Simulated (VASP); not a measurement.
# GdNi: structure and properties in VASP, part 4 of 14

Wanted: the relaxed cell of GdNi and its properties. The start is a cell from a database of measured crystal structures.

VASP 6.6.1, plane waves and PAW; the level of theory is named at each step.

Still holding for the runs below: The k-mesh is coarse for a metal. A U on the itinerant d states of such a compound is hard to justify; it moves the bands at the Fermi level and favours large moments.

So far, largest spin moment in the PAW sphere (μB): step 2 (magnetic start: ferromagnetic) 7.01; step 3 (magnetic start: antiferromagnetic within the cell) 6.95.

### 4. Magnetic start: antiferromagnetic, q = (0, 0, 1/2)

Level of this step: PBEsol, DFT+U (Gd f 7 eV, Ni d 3 eV), spin-polarised from an antiferromagnetic start; plane waves and PAW (Gd, Ni) (VASP).

System of this step: GdNi. Symmetry: Cmcm, No. 63, orthorhombic system. The conventional cell has a = 3.778 Å, b = 10.365 Å, c = 4.221 Å, α = 90.00°, β = 90.00°, γ = 90.00°. Gd has 7 Ni at 2.90 to 2.99 Å nearest. Nearest to Ni lie 2 Ni at 2.58 Å and 7 Gd at 2.90 to 2.99 Å. Farther neighbours are not listed.

Next, a pattern with opposite moments, which needs a doubled cell; q is given in the reciprocal vectors of the primitive cell.

The input, INCAR:

```
SYSTEM = GdNi
PREC = Accurate
ENCUT = 450
EDIFF = 1E-06
NELM = 150
ISMEAR = 1
SIGMA = 0.2
LREAL = .FALSE.
ALGO = Normal
GGA = PS
NBANDS = 73
ISPIN = 2
MAGMOM = 7 -7 7 -7 1 -1 1 -1
LDAU = .TRUE.
LDAUTYPE = 2
LDAUL = 3 2
LDAUU = 7 3
LDAUJ = 0 0
LDAUPRINT = 1
LASPH = .TRUE.
LMAXMIX = 6
AMIX = 0.2
BMIX = 1E-04
AMIX_MAG = 0.8
BMIX_MAG = 1E-04
LORBIT = 11
LWAVE = .FALSE.
LCHARG = .FALSE.
KPAR = 8
ISIF = 2
```

The input, POSCAR:

```
GdNi
1.0
    1.8890000000     -5.1825000000      0.0000000000
    1.8890000000      5.1825000000      0.0000000000
    0.0000000000      0.0000000000      8.4420000000
Gd Ni
4 4
Direct
    0.8600000000      0.1400000000      0.1250000000
    0.8600000000      0.1400000000      0.6250000000
    0.1400000000      0.8600000000      0.3750000000
    0.1400000000      0.8600000000      0.8750000000
    0.5720000000      0.4280000000      0.1250000000
    0.5720000000      0.4280000000      0.6250000000
    0.4280000000      0.5720000000      0.3750000000
    0.4280000000      0.5720000000      0.8750000000
```

The input, KPOINTS:

```
Automatic mesh
0
Gamma
6 6 3
0 0 0
```

PAW data sets: Gd and Ni (PBE family, release 64).

Launch:

```
> mpirun -np 8 vasp_std
```

What it wrote:

```text
[banner, memory and clock lines left out]
running    8 mpi-ranks, on    1 nodes
 distrk:  each k-point on    1 cores,    8 groups
 distr:  one band on    1 cores,    1 groups

 POSCAR found type information on POSCAR GdNi
 POSCAR found :  2 types and       8 ions
 [... a notice as in an earlier step ...]

 [... a notice as in an earlier step ...]

 LDA part: xc-table for (Slater+PW92), standard interpolation
 POSCAR, INCAR and KPOINTS ok, starting setup
 FFT: planning ... GRIDC
 FFT: planning ... GRID_SOFT
 FFT: planning ... GRID
 WAVECAR not read
 entering main loop
       N       E                     dE             d eps       ncg     rms          rms(c)
DAV:   1     0.133423489632E+04    0.13342E+04   -0.26943E+04 14706   0.674E+03
DAV:   2     0.466083359793E+03   -0.86815E+03   -0.76366E+03 16344   0.126E+03
DAV:   3     0.668327628629E+02   -0.39925E+03   -0.36623E+03 13125   0.409E+02
DAV:   4    -0.186760285417E+02   -0.85509E+02   -0.82582E+02 15680   0.190E+02
DAV:   5    -0.351193927596E+02   -0.16443E+02   -0.16057E+02 19782   0.105E+02    0.414E+02
DAV:   6    -0.603429693177E+02   -0.25224E+02   -0.30972E+01 17322   0.225E+02    0.326E+02
DAV:   7    -0.648423094564E+02   -0.44993E+01   -0.34610E+01 19709   0.868E+01    0.183E+02
DAV:   8    -0.821639602830E+02   -0.17322E+02   -0.11712E+02 18289   0.114E+02    0.510E+01
DAV:   9    -0.613207580742E+02    0.20843E+02   -0.35607E+01 17244   0.410E+02    0.171E+02
DAV:  10    -0.651125521157E+02   -0.37918E+01   -0.41404E+01 17758   0.525E+01    0.976E+01
DAV:  11    -0.661673461981E+02   -0.10548E+01   -0.10915E+01 18968   0.260E+01    0.177E+02
DAV:  12    -0.661988875005E+02   -0.31541E-01   -0.39314E+00 18280   0.157E+01    0.270E+02
DAV:  13    -0.663311019187E+02   -0.13221E+00   -0.12937E+00 18424   0.834E+00    0.289E+02
DAV:  14    -0.663009748820E+02    0.30127E-01   -0.52225E-01 16088   0.709E+00    0.256E+02
DAV:  15    -0.663317101042E+02   -0.30735E-01   -0.23851E-01 18224   0.391E+00    0.270E+02
DAV:  16    -0.663344989449E+02   -0.27888E-02   -0.78530E-02 17224   0.238E+00    0.268E+02
DAV:  17    -0.667994640981E+02   -0.46497E+00   -0.14902E+00 13339   0.132E+01    0.362E+02
DAV:  18    -0.669787420663E+02   -0.17928E+00   -0.52667E-01 19776   0.735E+00    0.398E+02
DAV:  19    -0.669705385709E+02    0.82035E-02   -0.10395E-01 19304   0.227E+00    0.381E+02
DAV:  20    -0.669758262784E+02   -0.52877E-02   -0.69421E-02 18872   0.222E+00    0.354E+02
DAV:  21    -0.670443426232E+02   -0.68516E-01   -0.35238E-02 18664   0.158E+00    0.342E+02
DAV:  22    -0.669708816329E+02    0.73461E-01   -0.14883E-02 16808   0.134E+00    0.331E+02
DAV:  23    -0.668538577416E+02    0.11702E+00   -0.29029E-02 15702   0.215E+00    0.298E+02
DAV:  24    -0.666835269019E+02    0.17033E+00   -0.74798E-02 15984   0.302E+00    0.246E+02
DAV:  25    -0.665497480356E+02    0.13378E+00   -0.10136E-01 17454   0.298E+00    0.191E+02
DAV:  26    -0.664536970736E+02    0.96051E-01   -0.73359E-02 17786   0.267E+00    0.136E+02
DAV:  27    -0.663622419832E+02    0.91455E-01   -0.99377E-02 17606   0.324E+00    0.794E+01
DAV:  28    -0.663168382848E+02    0.45404E-01   -0.86883E-02 18640   0.286E+00    0.414E+01
DAV:  29    -0.663019539460E+02    0.14884E-01   -0.49608E-02 18768   0.207E+00    0.170E+01
DAV:  30    -0.663006208700E+02    0.13331E-02   -0.19178E-02 18644   0.108E+00    0.855E+00
[...]
DAV:  38    -0.663011391297E+02    0.56667E-04   -0.45176E-05 17316   0.538E-02    0.270E+00
DAV:  39    -0.663010364076E+02    0.10272E-03   -0.24056E-05 12728   0.498E-02    0.256E+00
DAV:  40    -0.663009538232E+02    0.82584E-04   -0.18864E-05 14040   0.449E-02    0.238E+00
DAV:  41    -0.663008861764E+02    0.67647E-04   -0.10499E-05 12240   0.366E-02    0.229E+00
DAV:  42    -0.663007565227E+02    0.12965E-03   -0.37339E-05 14136   0.625E-02    0.206E+00
DAV:  43    -0.663006174279E+02    0.13909E-03   -0.71921E-05 14512   0.755E-02    0.162E+00
DAV:  44    -0.663004713686E+02    0.14606E-03   -0.13932E-04 17472   0.954E-02    0.938E-01
DAV:  45    -0.663004178232E+02    0.53545E-04   -0.68645E-05 16624   0.605E-02    0.627E-01
DAV:  46    -0.663003710573E+02    0.46766E-04   -0.69665E-05 15808   0.772E-02    0.134E-01
DAV:  47    -0.663003631217E+02    0.79355E-05   -0.36720E-05 16096   0.504E-02    0.196E-01
DAV:  48    -0.663003617806E+02    0.13411E-05   -0.92850E-06 13792   0.295E-02    0.125E-01
DAV:  49    -0.663003614736E+02    0.30705E-06   -0.13238E-06  7368   0.239E-02
   1 F= -.66300361E+02 E0= -.66299058E+02  d E =-.391183E-02  mag=     0.0000
```

Wall time 8 min (8 MPI ranks of Intel Xeon 6975P-C (Granite Rapids), shared host); peak memory 5.5 GiB; 51 min of CPU time.

From OUTCAR (step 4):

```text
  LATTYP: Found a base centered orthorhombic cell.
 ALAT       =     3.7780000000
 B/A-ratio  =     2.7435150873
 C/A-ratio  =     2.2345156167

 Found     34 irreducible k-points:

   k-points           NKPTS =     34   k-points in BZ     NKDIM =     34   number of bands    NBANDS=     73

   dimension x,y,z NGX =    40 NGY =   40 NGZ =   60
   dimension x,y,z NGXF=    80 NGYF=   80 NGZF=  120

   ENCUT  =  450.0 eV  33.07 Ry    5.75 a.u.   9.54  9.54 14.60*2*pi/ulx,y,z

   NELECT =     112.0000    total number of electrons

atom =   1  type =  1  l = 3

 onsite density matrix

spin component  1

  0.9905 -0.0000  0.0002 -0.0000 -0.0000  0.0000 -0.0000
 -0.0000  0.9906  0.0000  0.0000  0.0000  0.0000  0.0001
  0.0002  0.0000  0.9904 -0.0000  0.0000  0.0000 -0.0000
 -0.0000  0.0000 -0.0000  0.9908 -0.0000 -0.0002  0.0000
 -0.0000  0.0000  0.0000 -0.0000  0.9904  0.0000 -0.0000
  0.0000  0.0000  0.0000 -0.0002  0.0000  0.9907  0.0000
 -0.0000  0.0001 -0.0000  0.0000 -0.0000  0.0000  0.9906

spin component  2

  0.0024 -0.0000  0.0006  0.0000 -0.0000 -0.0001 -0.0000
 -0.0000  0.0028  0.0000  0.0000 -0.0001  0.0000 -0.0001
  0.0006  0.0000  0.0021  0.0000  0.0000 -0.0000 -0.0000
  0.0000  0.0000  0.0000  0.0024 -0.0000 -0.0004 -0.0000
 -0.0000 -0.0001  0.0000 -0.0000  0.0028 -0.0000  0.0005
 -0.0001  0.0000 -0.0000 -0.0004 -0.0000  0.0032  0.0000
 -0.0000 -0.0001 -0.0000 -0.0000  0.0005  0.0000  0.0026

 occupancies and eigenvectors

  o =  0.0016  v =  0.0000  0.0000  0.0000  0.0000  0.0000  0.0000  0.0000  0.6039  0.0000 -0.7970 -0.0028  0.0000  0.0113  0.0000      0.0000  0.0000  0.0000  0.0000  0.0000  0.0000  0.0000  0.0000  0.0000  0.0000  0.0000  0.0000  0.0000  0.0000
  o =  0.0022  v =  0.0000  0.0000  0.0000  0.0000  0.0000  0.0000  0.0000  0.0000  0.0391  0.0000 -0.0000 -0.6301 -0.0000  0.7755      0.0000  0.0000  0.0000  0.0000  0.0000  0.0000  0.0000  0.0000  0.0000  0.0000  0.0000  0.0000  0.0000  0.0000
  o =  0.0022  v =  0.0000  0.0000  0.0000  0.0000  0.0000  0.0000  0.0000  0.0122  0.0000  0.0070 -0.9209  0.0000 -0.3895 -0.0000      0.0000  0.0000  0.0000  0.0000  0.0000  0.0000  0.0000  0.0000  0.0000  0.0000  0.0000  0.0000  0.0000  0.0000
  o =  0.0028  v =  0.0000  0.0000  0.0000  0.0000  0.0000  0.0000  0.0000 -0.0000  0.9809 -0.0000  0.0000  0.1722 -0.0000  0.0905      0.0000  0.0000  0.0000  0.0000  0.0000  0.0000  0.0000  0.0000  0.0000  0.0000  0.0000  0.0000  0.0000  0.0000
  o =  0.0028  v =  0.0000  0.0000  0.0000  0.0000  0.0000  0.0000  0.0000 -0.7808 -0.0000 -0.5944  0.0622 -0.0000 -0.1822 -0.0000      0.0000  0.0000  0.0000  0.0000  0.0000  0.0000  0.0000  0.0000  0.0000  0.0000  0.0000  0.0000  0.0000  0.0000
  o =  0.0033  v =  0.0000  0.0000  0.0000  0.0000  0.0000  0.0000  0.0000  0.0000  0.1906  0.0000  0.0000 -0.7572 -0.0000 -0.6248      0.0000  0.0000  0.0000  0.0000  0.0000  0.0000  0.0000  0.0000  0.0000  0.0000  0.0000  0.0000  0.0000  0.0000
  o =  0.0034  v =  0.0000  0.0000  0.0000  0.0000  0.0000  0.0000  0.0000 -0.1598  0.0000 -0.1070 -0.3847 -0.0000  0.9028 -0.0000      0.0000  0.0000  0.0000  0.0000  0.0000  0.0000  0.0000  0.0000  0.0000  0.0000  0.0000  0.0000  0.0000  0.0000
  o =  0.9903  v =  0.6216  0.0000 -0.7820 -0.0232 -0.0000 -0.0395 -0.0000  0.0000  0.0000  0.0000  0.0000  0.0000  0.0000  0.0000      0.0000  0.0000  0.0000  0.0000  0.0000  0.0000  0.0000  0.0000  0.0000  0.0000  0.0000  0.0000  0.0000  0.0000
  o =  0.9904  v =  0.0000 -0.1387 -0.0000  0.0000  0.9622  0.0000  0.2345  0.0000  0.0000  0.0000  0.0000  0.0000  0.0000  0.0000      0.0000  0.0000  0.0000  0.0000  0.0000  0.0000  0.0000  0.0000  0.0000  0.0000  0.0000  0.0000  0.0000  0.0000
  o =  0.9905  v =  0.0000 -0.4602  0.0000  0.0000 -0.2722  0.0000  0.8451  0.0000  0.0000  0.0000  0.0000  0.0000  0.0000  0.0000      0.0000  0.0000  0.0000  0.0000  0.0000  0.0000  0.0000  0.0000  0.0000  0.0000  0.0000  0.0000  0.0000  0.0000
  o =  0.9906  v =  0.2965  0.0000  0.2890 -0.5122 -0.0000 -0.7525  0.0000  0.0000  0.0000  0.0000  0.0000  0.0000  0.0000  0.0000      0.0000  0.0000  0.0000  0.0000  0.0000  0.0000  0.0000  0.0000  0.0000  0.0000  0.0000  0.0000  0.0000  0.0000
  o =  0.9907  v = -0.7186  0.0000 -0.5478 -0.3375  0.0000 -0.2639  0.0000  0.0000  0.0000  0.0000  0.0000  0.0000  0.0000  0.0000      0.0000  0.0000  0.0000  0.0000  0.0000  0.0000  0.0000  0.0000  0.0000  0.0000  0.0000  0.0000  0.0000  0.0000
  o =  0.9907  v = -0.0000 -0.8769 -0.0000 -0.0000 -0.0093 -0.0000 -0.4805  0.0000  0.0000  0.0000  0.0000  0.0000  0.0000  0.0000      0.0000  0.0000  0.0000  0.0000  0.0000  0.0000  0.0000  0.0000  0.0000  0.0000  0.0000  0.0000  0.0000  0.0000
  o =  0.9909  v = -0.0965  0.0000 -0.0697  0.7895  0.0000 -0.6022  0.0000  0.0000  0.0000  0.0000  0.0000  0.0000  0.0000  0.0000      0.0000  0.0000  0.0000  0.0000  0.0000  0.0000  0.0000  0.0000  0.0000  0.0000  0.0000  0.0000  0.0000  0.0000

atom =   2  type =  1  l = 3

 onsite density matrix

spin component  1

  0.0024  0.0000  0.0006  0.0000  0.0000 -0.0001 -0.0000
  0.0000  0.0028 -0.0000  0.0000 -0.0001 -0.0000 -0.0001
  0.0006 -0.0000  0.0021  0.0000  0.0000 -0.0000  0.0000
  0.0000  0.0000  0.0000  0.0024  0.0000 -0.0004 -0.0000
  0.0000 -0.0001  0.0000  0.0000  0.0028 -0.0000  0.0005
 -0.0001 -0.0000 -0.0000 -0.0004 -0.0000  0.0032  0.0000
[...]
o =  0.8304  v =  0.0000  0.0000  0.0000  0.0000  0.0000  0.0000 -0.1974 -0.6518 -0.0000  0.7323      0.0000  0.0000  0.0000  0.0000  0.0000  0.0000  0.0000  0.0000  0.0000  0.0000
  o =  0.8352  v =  0.0000  0.2780 -0.7123  0.0000  0.6445  0.0000  0.0000  0.0000  0.0000  0.0000      0.0000  0.0000  0.0000  0.0000  0.0000  0.0000  0.0000  0.0000  0.0000  0.0000
  o =  0.8645  v =  0.0000  0.0000  0.0000  0.0000  0.0000 -0.9912  0.0000 -0.0000  0.1326  0.0000      0.0000  0.0000  0.0000  0.0000  0.0000  0.0000  0.0000  0.0000  0.0000  0.0000
  o =  0.8655  v =  0.0000  0.0000  0.0000  0.0000  0.0000  0.0000 -0.0308  0.7507  0.0000  0.6599      0.0000  0.0000  0.0000  0.0000  0.0000  0.0000  0.0000  0.0000  0.0000  0.0000
  o =  0.8753  v = -0.9404  0.0000  0.0000 -0.3401 -0.0000  0.0000  0.0000  0.0000  0.0000  0.0000      0.0000  0.0000  0.0000  0.0000  0.0000  0.0000  0.0000  0.0000  0.0000  0.0000
  o =  0.8771  v =  0.0000  0.0405  0.6790  0.0000  0.7330  0.0000  0.0000  0.0000  0.0000  0.0000      0.0000  0.0000  0.0000  0.0000  0.0000  0.0000  0.0000  0.0000  0.0000  0.0000
  o =  0.8814  v =  0.0000  0.0000  0.0000  0.0000  0.0000  0.1326  0.0000 -0.0000  0.9912  0.0000      0.0000  0.0000  0.0000  0.0000  0.0000  0.0000  0.0000  0.0000  0.0000  0.0000
  o =  0.8846  v = -0.3401 -0.0000 -0.0000  0.9404 -0.0000  0.0000  0.0000  0.0000  0.0000  0.0000      0.0000  0.0000  0.0000  0.0000  0.0000  0.0000  0.0000  0.0000  0.0000  0.0000

 E-fermi :   4.6564

 spin component 1
 k-point     1 :       0.0000    0.0000    0.0000
  band No.  band energies     occupation
    ...
     50       3.1185      1.00000
     51       3.3126      1.00000
     52       3.3651      1.00000
     53       3.3760      1.00000
     54       3.4270      1.00000
     55       5.1326     -0.00194
     56       5.1342     -0.00187
     57       5.5700     -0.00000
     58       5.6005     -0.00000
     59       5.8129     -0.00000
    ...

 k-point     2 :       0.1667    0.0000    0.0000
  band No.  band energies     occupation
    ...
     50       3.1280      1.00000
     51       3.3581      1.00000
     52       3.3909      1.00000
     53       3.3983      1.00000
     54       3.4478      1.00000
     55       4.7370      0.18766
     56       5.0427     -0.00990
     57       5.0794     -0.00542
     58       5.2954     -0.00003
     59       5.5362     -0.00000
    ...

 k-point     3 :       0.3333   -0.0000    0.0000
  band No.  band energies     occupation
    ...
     51       3.2743      1.00000
     52       3.4508      1.00000
     53       3.4531      1.00000
     54       3.5588      1.00000
     55       4.1938      1.00256
     56       4.8182      0.00771
     57       4.9133     -0.03494
     58       4.9472     -0.02964
     59       5.1481     -0.00139
     60       5.6109     -0.00000
    ...

 k-point     4 :       0.5000    0.0000    0.0000
  band No.  band energies     occupation
    ...
     52       3.4103      1.00000
     53       3.4984      1.00000
     54       3.5080      1.00000
     55       4.1660      1.00143
     56       4.5889      0.76830
     57       4.9750     -0.02338
     58       4.9790     -0.02245
     59       5.2443     -0.00013
     60       5.3152     -0.00002
     61       5.4108     -0.00000
    ...

  Total       -4.3720812     -5.0929122     -5.5975211      0.0000000     -0.0502353      0.0000000
  in kB      -42.3791445    -49.3662520    -54.2574909      0.0000000     -0.4869371      0.0000000
  external PRESSURE =     -48.6676291 kB  Pullay stress =       0.0000000 kB

  energy-cutoff  :      450.00
  volume of cell :      165.29
      direct lattice vectors                 reciprocal lattice vectors
     1.889000000 -5.182500000  0.000000000     0.264690312 -0.096478534  0.000000000
     1.889000000  5.182500000  0.000000000     0.264690312  0.096478534  0.000000000
     0.000000000  0.000000000  8.442000000     0.000000000  0.000000000  0.118455342

 POSITION                                       TOTAL-FORCE (eV/Angst)
 -----------------------------------------------------------------------------------
      1.88900     -3.73140      1.05525         0.000000     -0.317913      0.025291
      1.88900     -3.73140      5.27625         0.000000     -0.317913      0.025291
      1.88900      3.73140      3.16575         0.000000      0.317913     -0.025291
      1.88900      3.73140      7.38675         0.000000      0.317913     -0.025291
      1.88900     -0.74628      1.05525         0.000000      0.101044     -0.000250
      1.88900     -0.74628      5.27625         0.000000      0.101044     -0.000250
      1.88900      0.74628      3.16575         0.000000     -0.101044      0.000250
      1.88900      0.74628      7.38675         0.000000     -0.101044      0.000250
 -----------------------------------------------------------------------------------
    total drift:                                0.000000      0.000000      0.000000

  FREE ENERGIE OF THE ION-ELECTRON SYSTEM (eV)
  ---------------------------------------------------
  free  energy   TOTEN  =       -66.3003614736 eV

  energy  without entropy=      -66.2964496445  energy(sigma->0) =      -66.29905753

 total charge
# of ion       s       p       d       f       tot
--------------------------------------------------
    1        2.067   5.578   0.567   6.947  15.159
    2        2.067   5.578   0.567   6.947  15.159
    3        2.067   5.578   0.567   6.947  15.159
    4        2.067   5.578   0.567   6.947  15.159
    5        0.557   0.281   8.528   0.000   9.366
    6        0.557   0.281   8.528   0.000   9.366
    7        0.557   0.281   8.528   0.000   9.366
    8        0.557   0.281   8.528   0.000   9.366
--------------------------------------------------
tot         10.498  23.436  36.380  27.786  98.100

 magnetization (x)
# of ion       s       p       d       f       tot
--------------------------------------------------
    1        0.005  -0.066   0.109   6.911   6.958
    2       -0.005   0.066  -0.109  -6.911  -6.958
    3        0.005  -0.066   0.109   6.911   6.958
    4       -0.005   0.066  -0.109  -6.911  -6.958
    5       -0.006   0.014  -0.040   0.000  -0.032
    6        0.006  -0.014   0.040   0.000   0.032
    7       -0.006   0.014  -0.040   0.000  -0.032
    8        0.006  -0.014   0.040   0.000   0.032
--------------------------------------------------
tot          0.000   0.000   0.000   0.000   0.000

[... 2 parts as in an earlier step ...]

[... 6 further parts left out ...]
```

At this level the cell is under a tension of 4.9 GPa, so at these settings it is away from equilibrium.

This step gave:

```
SCF cycles              : 49
electrons               : 112
bands                   : 73
irreducible k-points    : 34
symmetry operations     : 4
free energy (TOTEN)     : -66.3004 eV
energy at zero smearing : -66.2991 eV
Fermi energy            : 4.656 eV
pressure                : -4.867 GPa
```

Spin moment in the PAW sphere by atom:

| atom | spin moment in the PAW sphere (μB) |
| --- | --- |
| Gd1 | 6.96 |
| Gd2 | -6.96 |
| Gd3 | 6.96 |
| Gd4 | -6.96 |
| Ni5 | -0.03 |
| Ni6 | 0.03 |
| Ni7 | -0.03 |
| Ni8 | 0.03 |

Force by atom:

```
atom  x (eV/Å)  y (eV/Å)  z (eV/Å)   size
 Gd1     0.000    -0.318     0.025  0.319
 Gd2     0.000    -0.318     0.025  0.319
 Gd3     0.000     0.318    -0.025  0.319
 Gd4     0.000     0.318    -0.025  0.319
 Ni5     0.000     0.101     0.000  0.101
 Ni6     0.000     0.101     0.000  0.101
 Ni7     0.000    -0.101     0.000  0.101
 Ni8     0.000    -0.101     0.000  0.101
```

The energy lies +7.3 meV an atom from the first pattern. The run ends antiferromagnetic with a largest moment of 6.96 μB, and the mesh shows no gap.

(Part 4 of 14 ends here.)

[Lines on the potential files, build, host, timing and source positions are cut from VASP's logs without a mark.]

[Logs are printed without paths, hosts, clocks, repeated set-up lines and the standing remarks that a program may print on its own settings, such as how far it seeks lower states.]

[Hosts, paths, dates, database ids (printed as entryN), source tags and the programs' standing remarks are cut or masked in the printed files.]

[A measured line is paired with the nearest computed mode of its activity, which favours agreement.]

[In band tables of VASP the shares of atoms and orbitals are scaled to a sum of 1 inside the atoms' spheres.]
